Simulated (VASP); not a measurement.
# MnCu3 (Cmmm) in VASP: single point with PBE

Aim: the single point of MnCu3 with PBE.

Program: VASP 6.6.1. These are calculated values, not measurements. Logs are shortened: lines on timing, memory, paths and dates and some standing lists are left out, and cuts for length are marked.

## 1. The cell of the first run

It takes space group Cmmm (No. 65, orthorhombic). The conventional cell has a = 4.094 Å, b = 4.863 Å, c = 6.190 Å, α = 90.00°, β = 90.00°, γ = 90.00°. Mn (site symmetry mmm) has 8 Cu at 2.23 to 2.59 Å within 3.0 Å. Within 2.4 Å of Cu (site symmetry mm2) lie 2 Cu at 1.78 to 2.21 Å and 2 Mn at 2.23 Å. Cu (site symmetry mmm) has 2 Cu at 2.21 Å within 2.9 Å.

The cell was generated, and may not be a known phase.

## 2. Single point, PBE, collinear spin, ferromagnetic start

Contents of INCAR:

```
SYSTEM = MnCu3
PREC = Accurate
ENCUT = 600
EDIFF = 1E-6
ISMEAR = 0
SIGMA = 0.1
LREAL = .FALSE.
LASPH = .TRUE.
NELM = 200
ALGO = Normal
ISIF = 2
LWAVE = .FALSE.
LCHARG = .FALSE.
ISPIN = 2
MAGMOM = 4 0 0 0
LORBIT = 11
LMAXMIX = 4
GGA = PE
NBANDS = 35
GGA_COMPAT = .FALSE.
```

Contents of KPOINTS:

```
Automatic mesh
0
G
  6 6 4
  0 0 0
```

Contents of POSCAR:

```
MnCu3
1.0
    2.0470408800     -2.4314319800      0.0000000000
    2.0470408800      2.4314319800      0.0000000000
    0.0000000000      0.0000000000      6.1902373900
Mn Cu
1 3
Direct
    0.5000000000      0.5000000000      0.5000000000
    0.0000000000      0.0000000000      0.6436152200
    0.0000000000      0.0000000000      0.3563847800
    0.0000000000      0.0000000000      0.0000000000
```

Potentials or basis: VASP PAW PBE potentials, release 64 (Mn_pv, Cu).

Started as:

```bash
> cat potpaw_PBE.64/Mn_pv/POTCAR potpaw_PBE.64/Cu/POTCAR > POTCAR
> mpirun -np 1 vasp_std > vasp.out
```

OUTCAR:

```text
SYSTEM = MnCu3
   PREC = Accurate
   ENCUT = 600
   EDIFF = 1E-6
   ISMEAR = 0
   LREAL = .FALSE.
   LASPH = .TRUE.
   NELM = 200
   ISIF = 2
   ISPIN = 2
   LORBIT = 11
   GGA = PE

 ion  position               nearest neighbor table
   1  0.500  0.500  0.500-   2 2.23   3 2.23   2 2.23   3 2.23   2 2.59   3 2.59   2 2.59   3 2.59

   2  0.000  0.000  0.644-   3 1.78   4 2.21   1 2.23   1 2.23   1 2.59   1 2.59
   3  0.000  0.000  0.356-   2 1.78   4 2.21   1 2.23   1 2.23   1 2.59   1 2.59
   4  0.000  0.000  0.000-   2 2.21   3 2.21

  LATTYP: Found a base centered orthorhombic cell.
 ALAT       =     4.0940817600
 B/A-ratio  =     1.1877789075
 C/A-ratio  =     1.5119965240

  Lattice vectors:

 A1 = (   2.0470408800,  -2.4314319800,   0.0000000000)
 A2 = (   2.0470408800,   2.4314319800,   0.0000000000)
 A3 = (   0.0000000000,   0.0000000000,   6.1902373900)

Analysis of symmetry for initial positions (statically):
=====================================================================
 Subroutine PRICEL returns:
 Original cell was already a primitive cell.

 Routine SETGRP: Setting up the symmetry group for a
 base centered orthorhombic supercell.

 Subroutine GETGRP returns: Found  8 space group operations
 (whereof  8 operations were pure point group operations)
 out of a pool of  8 trial point group operations.

The static configuration has the point symmetry D_2h.

Analysis of symmetry for dynamics (positions and initial velocities):
=====================================================================
 Subroutine PRICEL returns:
 Original cell was already a primitive cell.

 Routine SETGRP: Setting up the symmetry group for a
 base centered orthorhombic supercell.

 Subroutine GETGRP returns: Found  8 space group operations
 (whereof  8 operations were pure point group operations)
 out of a pool of  8 trial point group operations.

The dynamic configuration has the point symmetry D_2h.

Analysis of structural, dynamic, and magnetic symmetry:
=====================================================================
 Subroutine PRICEL returns:
 Original cell was already a primitive cell.

 Routine SETGRP: Setting up the symmetry group for a
 base centered orthorhombic supercell.

 Subroutine GETGRP returns: Found  8 space group operations
 (whereof  8 operations were pure point group operations)
 out of a pool of  8 trial point group operations.

The overall configuration has the point symmetry D_2h.

 Subroutine INISYM returns: Found  8 space group operations
 (whereof  8 operations are pure point group operations),
 and found     1 'primitive' translations

----------------------------------------------------------------------------------------

                                     Primitive cell

  volume of cell :      61.6206

  direct lattice vectors                    reciprocal lattice vectors
     2.047040880 -2.431431980  0.000000000     0.244255015 -0.205640135  0.000000000
     2.047040880  2.431431980  0.000000000     0.244255015  0.205640135  0.000000000
     0.000000000  0.000000000  6.190237390     0.000000000  0.000000000  0.161544693

  length of vectors
     3.178401774  3.178401774  6.190237390     0.319293560  0.319293560  0.161544693

  position of ions in fractional coordinates (direct lattice)
     0.500000000  0.500000000  0.500000000
     0.000000000  0.000000000  0.643615220
     0.000000000  0.000000000  0.356384780
     0.000000000  0.000000000  0.000000000

  ion indices of the primitive-cell ions
   primitive index   ion index
                 1           1
                 2           2
                 3           3
                 4           4

----------------------------------------------------------------------------------------

 KPOINTS: Automatic mesh

Automatic generation of k-mesh.
 Grid dimensions read from file:
 generate k-points for:    6    6    4

 Generating k-lattice:

  Cartesian coordinates                     Fractional coordinates (reciprocal lattice)
     0.040709169 -0.034273356  0.000000000     0.166666667  0.000000000  0.000000000
     0.040709169  0.034273356  0.000000000     0.000000000  0.166666667  0.000000000
     0.000000000  0.000000000  0.040386173     0.000000000  0.000000000  0.250000000

  Length of vectors
     0.053215593  0.053215593  0.040386173

  Shift w.r.t. Gamma in fractional coordinates (k-lattice)
     0.000000000  0.000000000  0.000000000

 Subroutine IBZKPT returns following result:
 ===========================================

 Found     39 irreducible k-points:

 Following reciprocal coordinates:
            Coordinates               Weight
  0.000000  0.000000  0.000000      1.000000
  0.166667  0.000000  0.000000      4.000000
  0.333333  0.000000  0.000000      4.000000
  0.500000  0.000000  0.000000      2.000000
  0.166667  0.166667  0.000000      2.000000
  0.333333  0.166667  0.000000      4.000000
[... 16 lines left out ...]
  0.333333  0.333333  0.250000      4.000000
  0.500000  0.333333  0.250000      8.000000
 [... further k-points ...]
   k-points           NKPTS =     39   k-points in BZ     NKDIM =     39   number of bands    NBANDS=     35
   number of dos      NEDOS =    301   number of ions     NIONS =      4
   total plane-waves  NPLWV =  39200
   dimension x,y,z NGX =    28 NGY =   28 NGZ =   50
   dimension x,y,z NGXF=    56 NGYF=   56 NGZF=  100
   ions per type =               1   3
   NGX,Y,Z   is equivalent  to a cutoff of  14.65, 14.65, 13.43 a.u.
   NGXF,Y,Z  is equivalent  to a cutoff of  29.29, 29.29, 26.86 a.u.
 SYSTEM =  MnCu3
   PREC   = accura    normal or accurate (medium, high low for compatibility)
   ISTART =      0    job   : 0-new  1-cont  2-samecut
   ICHARG =      2    charge: 1-file 2-atom 10-const
   ISPIN  =      2    spin polarized calculation?
   LNONCOLLINEAR =      F non collinear calculations
   LSORBIT =      F    spin-orbit coupling
   LASPH  =      T    aspherical Exc in radial PAW
   ENCUT  =  600.0 eV  44.10 Ry    6.64 a.u.   6.35  6.35 12.36*2*pi/ulx,y,z
   NELM   =    200;   NELMIN=  2; NELMDL= -5     # of ELM steps
   EDIFF  = 0.1E-05   stopping-criterion for ELM
   LREAL  =      F    real-space projection
   EDIFFG = 0.1E-04   stopping-criterion for IOM
   NSW    =      0    number of steps for IOM
   IBRION =     -1    ionic relax: 0-MD 1-quasi-New 2-CG
   NFREE  =      0    steps in history (QN), initial steepest desc. (CG)
   ISIF   =      2    stress and relaxation
   ISYM   =      2    0-nonsym 1-usesym 2-fastsym
   POTIM  = 0.5000    time-step for ionic-motion
   TEBEG  =    0.0;   TEEND  =   0.0 temperature during run
   PSTRESS=    0.0 pullay stress
   NELECT =      46.0000    total number of electrons
   NUPDOWN=      -1.0000    fix difference up-down
   EMIN   =  10.00;   EMAX   =-10.00  energy-range for DOS
   EFERMI =   0.00;   METHOD = LEGACY
   ISMEAR =     0;   SIGMA  =   0.10  broadening in eV -4-tet -1-fermi 0-gaus
   EFERMI_NEDOS =   21; number of points for ismear=-14 and -15
   IALGO  =     38    algorithm
   IMIX   =      4    mixing-type and parameters
     AMIX     =   0.40;   BMIX     =  1.00
     AMIX_MAG =   1.60;   BMIX_MAG =  1.00
  volume/ion in A,a.u.               =      15.41       103.96
  Fermi-wavevector in a.u.,A,eV,Ry     =   1.485088  2.806409 30.007455  2.205486
  Thomas-Fermi vector in A             =   2.598543
   LORBIT       =     11    0 simple, 1 ext, 2 COOP (PROOUT), +10 PAW based schemes
   GGA     = PE    functional components
   LHFCALC =     F    Hartree Fock is set to
   AEXX    =    0.0000 exact exchange contribution
   IVDW    =     0    specifies the selected vdW correction
   LEPSILON=     F    determine dielectric tensor
   LRPA    =     F    only Hartree local field effects (RPA)
 spin polarized calculation
 Gauss-broadening in eV      SIGMA  =   0.10
  energy-cutoff  :      600.00
  volume of cell :       61.62
 maximum number of plane-waves:      2077
 NGX is ok and might be reduce to    28
   NGX = 13   NGY = 13   NGZ = 25

 number of electron      45.9999985 magnetization       3.6407932

 Free energy of the ion-electron system (eV)
  ---------------------------------------------------
  ext. energy  EPLUGINS =         0.00000000
  ---------------------------------------------------
  free energy    TOTEN  =       -13.43735374 eV

  energy without entropy =      -13.42586645  energy(sigma->0) =      -13.43161010

 E-fermi :   5.3175     XC(G=0): -11.0505

 val. band max:        5.3170110708   @ k =   0.5000   0.3333   0.0000
 cond. band min:       5.3270036987   @ k =   0.3333   0.1667   0.5000
 fundamental gap:      0.0099926279
 Fermi energy:         5.3174813517

 spin component 1

 k-point     1 :       0.0000    0.0000    0.0000
  band No.  band energies     occupation
      1     -44.3523      1.00000
      2     -44.2985      1.00000
      3     -44.2676      1.00000
      4      -3.0514      1.00000
      5      -0.5472      1.00000
      6      -0.2551      1.00000
[... 27 lines left out ...]
     34      18.1969      0.00000
     35      18.8992      0.00000
[... 843 lines left out ...]
      5      -0.4608      1.00000
      6      -0.1902      1.00000
[... 27 lines left out ...]
     34      15.4137      0.00000
     35      17.1016      0.00000

 [... further k-points ...]

 spin component 2

 k-point     1 :       0.0000    0.0000    0.0000
  band No.  band energies     occupation
      1     -40.8882      1.00000
      2     -40.7031      1.00000
      3     -40.6055      1.00000
      4      -2.7907      1.00000
      5      -0.3963      1.00000
      6       0.3253      1.00000
[... 27 lines left out ...]
     34      18.6664      0.00000
     35      19.0487      0.00000
[... 843 lines left out ...]
      5      -0.2515      1.00000
      6      -0.0254      1.00000
[... 27 lines left out ...]
     34      15.7967      0.00000
     35      17.3093      0.00000

 [... further k-points ...]

------------------------ aborting loop because EDIFF is reached ----------------------------------------

  FORCE on cell =-STRESS in cart. coord.  units (eV):
  Direction    XX          YY          ZZ          XY          YZ          ZX
  --------------------------------------------------------------------------------------
  -------------------------------------------------------------------------------------
  Total       10.8430223     -2.4259918     31.6950020      0.0000000      0.0000000      0.0000000
  in kB      281.9259107    -63.0774264    824.0914839      0.0000000      0.0000000      0.0000000
  external PRESSURE =     347.6466561 kB  Pullay stress =       0.0000000 kB

 VOLUME and BASIS-vectors are now :
 -----------------------------------------------------------------------------
  energy-cutoff  :      600.00
  volume of cell :       61.62
      direct lattice vectors                 reciprocal lattice vectors
     2.047040880 -2.431431980  0.000000000     0.244255015 -0.205640135  0.000000000
     2.047040880  2.431431980  0.000000000     0.244255015  0.205640135  0.000000000
     0.000000000  0.000000000  6.190237390     0.000000000  0.000000000  0.161544693

 POSITION                                       TOTAL-FORCE (eV/Angst)
 -----------------------------------------------------------------------------------
      2.04704      0.00000      3.09512         0.000000     -0.000000      0.000000
      0.00000      0.00000      3.98413         0.000000      0.000000     13.634752
      0.00000      0.00000      2.20611        -0.000000      0.000000    -13.634752
      0.00000      0.00000      0.00000         0.000000      0.000000      0.000000
 -----------------------------------------------------------------------------------
    total drift:                                0.000000      0.000000      0.000000

  FREE ENERGIE OF THE ION-ELECTRON SYSTEM (eV)
  ---------------------------------------------------
  free  energy   TOTEN  =       -13.4373537419 eV

  energy  without entropy=      -13.4258664494  energy(sigma->0) =      -13.43161010

 total charge

# of ion       s       p       d       tot
------------------------------------------
    1        0.361   6.282   5.125  11.769
    2        0.652   0.517   9.269  10.438
    3        0.652   0.517   9.269  10.438
    4        0.434   0.181   9.259   9.874
--------------------------------------------------
tot          2.099   7.496  32.923  42.518

 magnetization (x)

# of ion       s       p       d       tot
------------------------------------------
    1        0.031   0.021   3.338   3.390
    2       -0.040  -0.009   0.145   0.097
    3       -0.040  -0.009   0.145   0.097
    4       -0.009  -0.018   0.009  -0.018
--------------------------------------------------
tot         -0.058  -0.015   3.638   3.565
```

It took 6.7 min on 1 thread of Oxide Virtual Turin-like, shared host; peak memory 0.27 GiB.

What came out:

| Item | Value |
| --- | --- |
| Free energy | -13.4374 eV |
| Pressure | 34.8 GPa |
| Largest force | 13.635 eV/Å |
| Net moment | 3.64 μB per cell |
| Site moments | Mn +3.39; Cu +0.10, -0.02 (each value once) μB |
| Valence electrons inside the program's atomic spheres | Mn 11.77; Cu 10.44, 9.87 (each value once) |

Forces in eV/Å, atoms in the order of the input:
```
Mn    0.000   0.000   0.000
Cu    0.000   0.000  13.635
Cu    0.000   0.000 -13.635
Cu    0.000   0.000   0.000
```

Caveat: atoms lie so close that the PAW spheres overlap strongly, which falsifies energies and pressures; the stress differs along the axes, from -6 to 82 GPa; forces of over 1 eV/Å act on the atoms, so gaps and moduli don't describe the material at rest.
